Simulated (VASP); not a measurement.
Input:

```xyz
2
Lattice="0.0000 2.4088 2.4088 2.4088 0.0000 2.4088 2.4088 2.4088 0.0000" Properties=species:S:1:pos:R:3 pbc="T T T"
Er     0.0000     0.0000     0.0000
N      2.4088     2.4088     2.4088
```

The numbers are results of PBE GGA, VASP's PBE PAW potentials (set 64) (plane waves; VASP), not measurements. Settings: 520 eV cut-off, 9×9×9 Γ-centred mesh, Gaussian smearing of 0.050 eV, potentials Er_3 N.

The 4f electrons are frozen in the core of the lanthanide potential, so 4f levels, which can set the real gap, and their magnetism are missing.

Question: Give the stress tensor in GPa (positive for a compressed cell).

Answer: 
```
2.91  0.00  0.00
0.00  2.91  0.00
0.00  0.00  2.91
```
The pressure is its mean diagonal, 2.91 GPa.

The structure comes from a computed database's ErN entry (Fm-3m); how it stands against other phases isn't given here. The cell was not relaxed at this level.
